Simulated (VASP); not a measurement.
# CdAu (Fm-3m) in VASP: further runs

CdAu is run at these levels: PBEsol; tasks: relaxation of cell and atoms.

Program: VASP 6.6.1. These are calculated values, not measurements. Logs are shortened: lines on timing, memory, paths and dates and some standing lists are left out, and cuts for length are marked.

### Step 1. The cell of the first run

Symmetry: Fm-3m, No. 225, cubic system. Conventional cell: a = 5.400 Å, b = 5.400 Å, c = 5.400 Å, α = 90.00°, β = 90.00°, γ = 90.00°. Cd (site symmetry m-3m) has 6 Au at 2.70 Å within 3.6 Å. Within 3.6 Å of Au (site symmetry m-3m) lie 6 Cd at 2.70 Å.

### Step 2. Relaxation of cell and atoms, PBEsol, target pressure 20 GPa, at which the enthalpy is minimised

File INCAR:

```
PREC = Accurate ; ENCUT = 600
EDIFF = 1E-6 ; ISMEAR = 0
SIGMA = 0.1 ; LREAL = F
LASPH = T ; NELM = 100
ALGO = Normal ; ISIF = 3
LWAVE = F ; LCHARG = F
GGA = PS ; IBRION = 2
NSW = 50 ; EDIFFG = -0.01
PSTRESS = 200.0
```

File KPOINTS:

```
Automatic mesh
0
Gamma
  7 7 7
```

File POSCAR:

```
CdAu
1.0
    0.0000000000      2.7000000000      2.7000000000
    2.7000000000      0.0000000000      2.7000000000
    2.7000000000      2.7000000000      0.0000000000
Cd Au
1 1
Direct
    0.0000000000      0.0000000000      0.0000000000
    0.5000000000      0.5000000000      0.5000000000
```

Potentials or basis: VASP PAW PBE potentials, release 64 (Cd, Au).

On the command line:

```
cat potpaw_PBE.64/Cd/POTCAR potpaw_PBE.64/Au/POTCAR > POTCAR
mpirun -np 1 vasp_std > vasp.out
```

OUTCAR:

```text
PREC = Accurate
   ENCUT = 600
   EDIFF = 1E-6
   ISMEAR = 0
   LREAL = F
   LASPH = T
   NELM = 100
   ISIF = 3
   GGA = PS
   IBRION = 2
   NSW = 50
   EDIFFG = -0.01
   PSTRESS = 200.0

 ion  position               nearest neighbor table
   1  0.000  0.000  0.000-   2 2.70   2 2.70   2 2.70   2 2.70   2 2.70   2 2.70
   2  0.500  0.500  0.500-   1 2.70   1 2.70   1 2.70   1 2.70   1 2.70   1 2.70

  LATTYP: Found a face centered cubic cell.
 ALAT       =     5.4000000000

  Lattice vectors:

 A1 = (   0.0000000000,   2.7000000000,   2.7000000000)
 A2 = (   2.7000000000,   0.0000000000,   2.7000000000)
 A3 = (   2.7000000000,   2.7000000000,   0.0000000000)

Analysis of symmetry for initial positions (statically):
=====================================================================
 Subroutine PRICEL returns:
 Original cell was already a primitive cell.

 Routine SETGRP: Setting up the symmetry group for a
 face centered cubic supercell.

 Subroutine GETGRP returns: Found 48 space group operations
 (whereof 48 operations were pure point group operations)
 out of a pool of 48 trial point group operations.

The static configuration has the point symmetry O_h .

Analysis of symmetry for dynamics (positions and initial velocities):
=====================================================================
 Subroutine PRICEL returns:
 Original cell was already a primitive cell.

 Routine SETGRP: Setting up the symmetry group for a
 face centered cubic supercell.

 Subroutine GETGRP returns: Found 48 space group operations
 (whereof 48 operations were pure point group operations)
 out of a pool of 48 trial point group operations.

The dynamic configuration has the point symmetry O_h .

 Subroutine INISYM returns: Found 48 space group operations
 (whereof 48 operations are pure point group operations),
 and found     1 'primitive' translations

----------------------------------------------------------------------------------------

                                     Primitive cell

  volume of cell :      39.3660

  direct lattice vectors                    reciprocal lattice vectors
     0.000000000  2.700000000  2.700000000    -0.185185185  0.185185185  0.185185185
     2.700000000  0.000000000  2.700000000     0.185185185 -0.185185185  0.185185185
     2.700000000  2.700000000  0.000000000     0.185185185  0.185185185 -0.185185185

  length of vectors
     3.818376618  3.818376618  3.818376618     0.320750150  0.320750150  0.320750150

  position of ions in fractional coordinates (direct lattice)
     0.000000000  0.000000000  0.000000000
     0.500000000  0.500000000  0.500000000

  ion indices of the primitive-cell ions
   primitive index   ion index
                 1           1
                 2           2

----------------------------------------------------------------------------------------

 KPOINTS: Automatic mesh

Automatic generation of k-mesh.
 Grid dimensions read from file:
 generate k-points for:    7    7    7

 Generating k-lattice:

  Cartesian coordinates                     Fractional coordinates (reciprocal lattice)
    -0.026455026  0.026455026  0.026455026     0.142857143  0.000000000  0.000000000
     0.026455026 -0.026455026  0.026455026     0.000000000  0.142857143  0.000000000
     0.026455026  0.026455026 -0.026455026     0.000000000  0.000000000  0.142857143

  Length of vectors
     0.045821450  0.045821450  0.045821450

  Shift w.r.t. Gamma in fractional coordinates (k-lattice)
     0.000000000  0.000000000  0.000000000

 Subroutine IBZKPT returns following result:
 ===========================================

 Found     20 irreducible k-points:

 Following reciprocal coordinates:
            Coordinates               Weight
  0.000000  0.000000  0.000000      1.000000
  0.142857  0.000000  0.000000      8.000000
  0.285714  0.000000  0.000000      8.000000
  0.428571  0.000000  0.000000      8.000000
  0.142857  0.142857  0.000000      6.000000
  0.285714  0.142857  0.000000     24.000000
[... 12 lines left out ...]
 -0.428571  0.428571  0.142857     24.000000
 -0.285714  0.428571  0.142857     24.000000
   k-points           NKPTS =     20   k-points in BZ     NKDIM =     20   number of bands    NBANDS=     15
   number of dos      NEDOS =    301   number of ions     NIONS =      2
   total plane-waves  NPLWV =  32768
   dimension x,y,z NGX =    32 NGY =   32 NGZ =   32
   dimension x,y,z NGXF=    64 NGYF=   64 NGZF=   64
   ions per type =               1   1
   NGX,Y,Z   is equivalent  to a cutoff of  13.93, 13.93, 13.93 a.u.
   NGXF,Y,Z  is equivalent  to a cutoff of  27.86, 27.86, 27.86 a.u.
 SYSTEM =  unknown system
   PREC   = accura    normal or accurate (medium, high low for compatibility)
   ISTART =      0    job   : 0-new  1-cont  2-samecut
   ICHARG =      2    charge: 1-file 2-atom 10-const
   ISPIN  =      1    spin polarized calculation?
   LNONCOLLINEAR =      F non collinear calculations
   LSORBIT =      F    spin-orbit coupling
   LASPH  =      T    aspherical Exc in radial PAW
   ENCUT  =  600.0 eV  44.10 Ry    6.64 a.u.   7.63  7.63  7.63*2*pi/ulx,y,z
   NELM   =    100;   NELMIN=  2; NELMDL= -5     # of ELM steps
   EDIFF  = 0.1E-05   stopping-criterion for ELM
   LREAL  =      F    real-space projection
   EDIFFG = -.1E-01   stopping-criterion for IOM
   NSW    =     50    number of steps for IOM
   IBRION =      2    ionic relax: 0-MD 1-quasi-New 2-CG
   NFREE  =      1    steps in history (QN), initial steepest desc. (CG)
   ISIF   =      3    stress and relaxation
   ISYM   =      2    0-nonsym 1-usesym 2-fastsym
   POTIM  = 0.5000    time-step for ionic-motion
   TEBEG  =    0.0;   TEEND  =   0.0 temperature during run
   PSTRESS=  200.0 pullay stress
   NELECT =      23.0000    total number of electrons
   NUPDOWN=      -1.0000    fix difference up-down
   EMIN   =  10.00;   EMAX   =-10.00  energy-range for DOS
   EFERMI =   0.00;   METHOD = LEGACY
   ISMEAR =     0;   SIGMA  =   0.10  broadening in eV -4-tet -1-fermi 0-gaus
   EFERMI_NEDOS =   21; number of points for ismear=-14 and -15
   IALGO  =     38    algorithm
   IMIX   =      4    mixing-type and parameters
     AMIX     =   0.40;   BMIX     =  1.00
     AMIX_MAG =   1.60;   BMIX_MAG =  1.00
  volume/ion in A,a.u.               =      19.68       132.83
  Fermi-wavevector in a.u.,A,eV,Ry     =   1.368602  2.586282 25.484666  1.873070
  Thomas-Fermi vector in A             =   2.494551
   LORBIT       =      0    0 simple, 1 ext, 2 COOP (PROOUT), +10 PAW based schemes
   GGA     = PS    functional components
   LHFCALC =     F    Hartree Fock is set to
   AEXX    =    0.0000 exact exchange contribution
   IVDW    =     0    specifies the selected vdW correction
   LEPSILON=     F    determine dielectric tensor
   LRPA    =     F    only Hartree local field effects (RPA)
 conjugate gradient relaxation of ions
 non-spin polarized calculation
 Gauss-broadening in eV      SIGMA  =   0.10
  energy-cutoff  :      600.00
  volume of cell :       39.37
 maximum number of plane-waves:      1363
   NGX = 15   NGY = 15   NGZ = 15

--------------------------------------- Ionic step        1  -------------------------------------------

 number of electron      22.9999999 magnetization

 Free energy of the ion-electron system (eV)
  ---------------------------------------------------
  ext. energy  EPLUGINS =         0.00000000
  ---------------------------------------------------
  free energy    TOTEN  =        -5.00801582 eV

  energy without entropy =       -5.00445136  energy(sigma->0) =       -5.00623359

 E-fermi :   5.4240     XC(G=0): -11.7782

 val. band max:        5.0698664899   @ k =  -0.2857   0.4286   0.1429
 cond. band min:       5.4589993778   @ k =  -0.2857   0.4286   0.1429
 fundamental gap:      0.3891328879
 Fermi energy:         5.4239766674

 k-point     1 :       0.0000    0.0000    0.0000
  band No.  band energies     occupation
      1      -4.1147      2.00000
      2      -4.1147      2.00000
      3      -3.8460      2.00000
      4      -3.6964      2.00000
      5      -3.6964      2.00000
      6      -3.6964      2.00000
      7       1.2200      2.00000
      8       1.2200      2.00000
      9       1.2200      2.00000
     10       1.9279      2.00000
     11       1.9279      2.00000
     12      12.0310      0.00000
     13      12.0310      0.00000
     14      12.0310      0.00000
     15      14.3266      0.00000
[... 559 lines left out ...]
  FREE ENERGIE OF THE ION-ELECTRON SYSTEM (eV)
  ---------------------------------------------------
  free  energy   TOTEN  =        -4.7576109919 eV

  energy  without entropy=       -4.7535241503  energy(sigma->0) =       -4.75556757

  enthalpy is  TOTEN    =        -0.2337575741 eV   P V=        4.5238534177

--------------------------------------- Ionic step        7  -------------------------------------------

 number of electron      22.9999999 magnetization

 Free energy of the ion-electron system (eV)
  ---------------------------------------------------
  ext. energy  EPLUGINS =         0.00000000
  ---------------------------------------------------
  free energy    TOTEN  =        -4.75207488 eV

  energy without entropy =       -4.74797245  energy(sigma->0) =       -4.75002366

 E-fermi :   6.5663     XC(G=0): -12.2558

 val. band max:        5.8918182702   @ k =  -0.2857   0.4286   0.1429
 cond. band min:       6.6078331039   @ k =  -0.2857   0.4286   0.1429
 fundamental gap:      0.7160148337
 Fermi energy:         6.5662831726

 k-point     1 :       0.0000    0.0000    0.0000
  band No.  band energies     occupation
      1      -3.6123      2.00000
      2      -3.6123      2.00000
      3      -3.6015      2.00000
      4      -3.1018      2.00000
      5      -3.1018      2.00000
      6      -3.1018      2.00000
      7       1.9990      2.00000
      8       1.9990      2.00000
      9       1.9990      2.00000
     10       2.8900      2.00000
     11       2.8900      2.00000
     12      13.3841      0.00000
     13      13.3841      0.00000
     14      13.3841      0.00000
     15      15.1717      0.00000
[... 362 lines left out ...]
 POSITION                                       TOTAL-FORCE (eV/Angst)
 -----------------------------------------------------------------------------------
      0.00000      0.00000      0.00000        -0.000000     -0.000000      0.000000
      2.62548      2.62548      2.62548         0.000000      0.000000     -0.000000
 -----------------------------------------------------------------------------------
    total drift:                                0.000000     -0.000000     -0.000000

  FREE ENERGIE OF THE ION-ELECTRON SYSTEM (eV)
  ---------------------------------------------------
  free  energy   TOTEN  =        -4.7520748765 eV

  energy  without entropy=       -4.7479724494  energy(sigma->0) =       -4.75002366

  enthalpy is  TOTEN    =        -0.2337903751 eV   P V=        4.5182845015

 reached required accuracy - stopping structural energy minimisation
```

Wall time 38 s (1 thread of Intel Xeon Platinum 8559C (Emerald Rapids), shared host); peak memory 0.19 GiB.

What came out:

| Quantity | Value |
| --- | --- |
| Free energy | -4.7521 eV |
| Relaxed volume | 18.10 Å³/atom |
| Relaxed cell | a = 3.713 Å, b = 3.713 Å, c = 3.713 Å, α = 60.00°, β = 60.00°, γ = 60.00° |
| Space group after relaxing (to 0.1 Å) | Fm-3m (No. 225) |
| Energy change on relaxing (the run minimises the enthalpy) | +128.0 meV/atom |
| Ionic steps | 7 |
| Pressure after relaxing | 20.0 GPa |
| Band gap on the k mesh | zero (an odd number of electrons rules out a gap without spin polarisation) |

The path:
```csv
step,energy change (eV),largest force (eV/Å),pressure (GPa),volume (Å³)
1,0.0000,0.0000,6.93,39.37
2,1.5313,0.0000,63.41,30.91
3,0.2381,0.0000,19.27,36.34
4,0.2517,0.0000,19.82,36.23
5,0.2593,0.0000,20.14,36.17
6,0.2504,0.0000,19.77,36.24
7,0.2559,0.0000,19.98,36.20
```

Final structure:
```
CELL_PARAMETERS angstrom
0.00000 2.62548 2.62548
2.62548 0.00000 2.62548
2.62548 2.62548 0.00000
ATOMIC_POSITIONS crystal
Cd 0.00000 0.00000 0.00000
Au 0.50000 0.50000 0.50000
```

Levels at points of the mesh, in eV from the Fermi level:
```tsv
k point	band 7	band 8	band 9	band 10	band 11	band 12	band 13	band 14	band 15
(0.00, 0.00, 0.00)	-4.57	-4.57	-4.57	-3.68	-3.68	6.82	6.82	6.82	8.61
```

Caveat: the cell is relaxed towards a set pressure, so the run minimises the enthalpy, not the energy; the PAW data sets were made with another functional, which shifts forces and pressure a little; spin-orbit coupling is left out, which moves the levels of the heavy elements.

### Step 3. Relaxation of cell and atoms, PBEsol, target pressure 40 GPa, at which the enthalpy is minimised

File INCAR:

```
SYSTEM = CdAu
PREC = Accurate
ENCUT = 600
EDIFF = 1E-7
ISMEAR = 0
SIGMA = 0.1
LREAL = .FALSE.
LASPH = .TRUE.
NELM = 60
ALGO = Normal
ISIF = 3
LWAVE = .FALSE.
LCHARG = .FALSE.
GGA = PS
IBRION = 2
NSW = 50
EDIFFG = -0.01
PSTRESS = 400.0
```

File KPOINTS:

```
Automatic mesh
0
G
  7 7 7
  0 0 0
```

POSCAR is that of step 2.

Potentials or basis: VASP PAW PBE potentials, release 64 (Cd, Au).

On the command line:

```
cat potpaw_PBE.64/Cd/POTCAR potpaw_PBE.64/Au/POTCAR > POTCAR
mpirun -np 1 vasp_std > vasp.out
```

Run time: 43 s. Hardware: 1 thread of Intel Xeon Platinum 8559C (Emerald Rapids), shared host; peak memory 0.2 GiB.

The run converged. Its results:

| Item | Value |
| --- | --- |
| Free energy | -4.2034 eV |
| Relaxed volume | 16.59 Å³/atom |
| Relaxed cell | a = 3.607 Å, b = 3.607 Å, c = 3.607 Å, α = 60.00°, β = 60.00°, γ = 60.00° |
| Space group after relaxing (to 0.1 Å) | Fm-3m (No. 225) |
| Energy change on relaxing (the run minimises the enthalpy) | +402.3 meV/atom |
| Ionic steps | 5 |
| Pressure after relaxing | 40.1 GPa |
| Band gap on the k mesh | zero (an odd number of electrons rules out a gap without spin polarisation) |

The path:
```tsv
step	energy change (eV)	largest force (eV/Å)	pressure (GPa)	volume (Å³)
1	0.0000	0.0000	6.93	39.37
2	14.3586	0.0000	451.55	20.46
3	0.5971	0.0000	32.94	34.10
4	0.6928	0.0000	36.28	33.66
5	0.8046	0.0000	40.08	33.19
```

Final structure:
```
Cd Au
1.0
     0.00000    2.55068    2.55068
     2.55068    0.00000    2.55068
     2.55068    2.55068    0.00000
Cd Au
1 1
Direct
  0.00000 0.00000 0.00000
  0.50000 0.50000 0.50000
```

Levels at points of the mesh, in eV from the Fermi level:
```tsv
k point	band 7	band 8	band 9	band 10	band 11	band 12	band 13	band 14	band 15
(0.00, 0.00, 0.00)	-4.95	-4.95	-4.95	-3.84	-3.84	7.07	7.07	7.07	8.23
```

Caveat: the cell is relaxed towards a set pressure, so the run minimises the enthalpy, not the energy; the volume moved by over 15 % at a fixed basis, so the end points are rough; the PAW data sets were made with another functional, which shifts forces and pressure a little; spin-orbit coupling is left out, which moves the levels of the heavy elements.

### Step 4. Relaxation of cell and atoms, PBEsol, target pressure 60 GPa, at which the enthalpy is minimised

File INCAR:

```
PREC     = Accurate       # precision mode
ENCUT    = 600            # plane-wave cutoff, eV
EDIFF    = 1E-7           # SCF threshold, eV
ISMEAR   = 0              # smearing method
SIGMA    = 0.1            # smearing width, eV
LREAL    = F              # projectors in reciprocal space
LASPH    = T              # aspherical terms in the spheres
NELM     = 80             # most SCF steps
ALGO     = Normal         # electronic algorithm
ISIF     = 3              # what is computed and relaxed
LWAVE    = F              # write WAVECAR
LCHARG   = F              # write CHGCAR
GGA      = PS             # functional
IBRION   = 2              # ionic algorithm
NSW      = 50             # ionic steps
EDIFFG   = -0.01          # ionic threshold
PSTRESS  = 600.0
```

File KPOINTS:

```
Automatic mesh
0
Gamma
  7 7 7
```

POSCAR is that of step 3.

On the command line:

```
cat potpaw_PBE.64/Cd/POTCAR potpaw_PBE.64/Au/POTCAR > POTCAR
mpirun -np 1 vasp_std > vasp.out
```

Run time: 62 s. Hardware: 1 thread of Intel Xeon Platinum 8559C (Emerald Rapids), shared host; peak memory 0.21 GiB.

It converged, with:

- Free energy: -3.5857 eV
- Relaxed volume: 15.59 Å³/atom
- Relaxed cell: a = 3.533 Å, b = 3.533 Å, c = 3.533 Å, α = 60.00°, β = 60.00°, γ = 60.00°
- Space group after relaxing (to 0.1 Å): Fm-3m (No. 225)
- Energy change on relaxing (the run minimises the enthalpy): +711.2 meV/atom
- Ionic steps: 9
- Pressure after relaxing: 60.0 GPa
- Band gap on the k mesh: zero (an odd number of electrons rules out a gap without spin polarisation)

The path:
```tsv
step	energy change (eV)	largest force (eV/Å)	pressure (GPa)	volume (Å³)
1	0.0000	0.0000	6.93	39.37
2	69.5286	0.0000	2378.26	12.68
3	0.1704	0.0000	16.28	36.95
4	0.3897	0.0000	25.33	35.25
5	1.7068	0.0000	68.86	30.48
6	1.3777	0.0000	58.62	31.31
7	1.4330	0.0000	60.34	31.16
8	1.3863	0.0000	58.89	31.29
9	1.4223	0.0000	60.01	31.19
```

Final structure:
```
CELL_PARAMETERS angstrom
0.00000 2.49839 2.49839
2.49839 0.00000 2.49839
2.49839 2.49839 0.00000
ATOMIC_POSITIONS crystal
Cd 0.00000 0.00000 0.00000
Au 0.50000 0.50000 0.50000
```

Levels at points of the mesh, in eV from the Fermi level:
```tsv
k point	band 7	band 8	band 9	band 10	band 11	band 12	band 13	band 14	band 15
(0.00, 0.00, 0.00)	-5.22	-5.22	-5.22	-3.94	-3.94	7.28	7.28	7.28	7.91
```

Caveat: the cell is relaxed towards a set pressure, so the run minimises the enthalpy, not the energy; the volume moved by over 15 % at a fixed basis, so the end points are rough; the PAW data sets were made with another functional, which shifts forces and pressure a little; spin-orbit coupling is left out, which moves the levels of the heavy elements.

### Step 5. Overview

| cell | gap on the mesh (eV) | pressure (GPa) |
| --- | --- | --- |
| relaxed to 20 GPa | none | 20.0 |
| relaxed to 40 GPa | none | 40.1 |
| relaxed to 60 GPa | none | 60.0 |

Alike in all rows: task relaxation of cell and atoms; level PBEsol; potentials or basis VASP PAW PBE potentials, release 64 (Cd, Au); no spin polarisation; k mesh 7 × 7 × 7; cutoff (eV) 600; smearing gaussian 0.1 eV.

Caveats: the cell is relaxed towards a set pressure, so the run minimises the enthalpy, not the energy; the PAW data sets were made with another functional, which shifts forces and pressure a little; spin-orbit coupling is left out, which moves the levels of the heavy elements; the volume moved by over 15 % at a fixed basis, so the end points are rough (at least some runs).

Total energies depend on the potentials used, so only differences within one code and one set of settings carry meaning.

The gap in the log of VASP goes by the Fermi energy; the results here count the filled bands.